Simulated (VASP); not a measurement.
Data:

```
Yb
1.0
    0.00000     2.70405     2.81408
    2.81629     0.00000     2.81408
    2.81629     2.70405     0.00000
Yb
1
Direct
  0.00000   0.00000   0.00000
```

Calculation: PBE GGA, VASP's PBE PAW potentials (set 64) (plane waves; VASP). Numerical set-up: 400 eV cut-off, 10×10×10 Γ-centred mesh, first-order Methfessel-Paxton smearing of 0.10 eV, potentials Yb_2.

The 4f electrons are frozen in the core of the lanthanide potential, so the 4f levels are missing from the bands; in divalent Yb this shell is full and carries no moment.

**Question.** What does the run give for the energy per atom (σ→0), band gap (on the k-mesh) with the smallest direct gap where there is one?

**Answer.** 
- band gap (on the k-mesh) = none (metal, semimetal or under 0.01 eV)
- energy per atom (σ→0) = -1.454 eV/atom

Only differences to runs with the same potentials and settings are physical.

The compound is Yb in the fcc structure. The cell was not relaxed at this level, and the lattice is strained from cubic to orthorhombic (Fmmm).
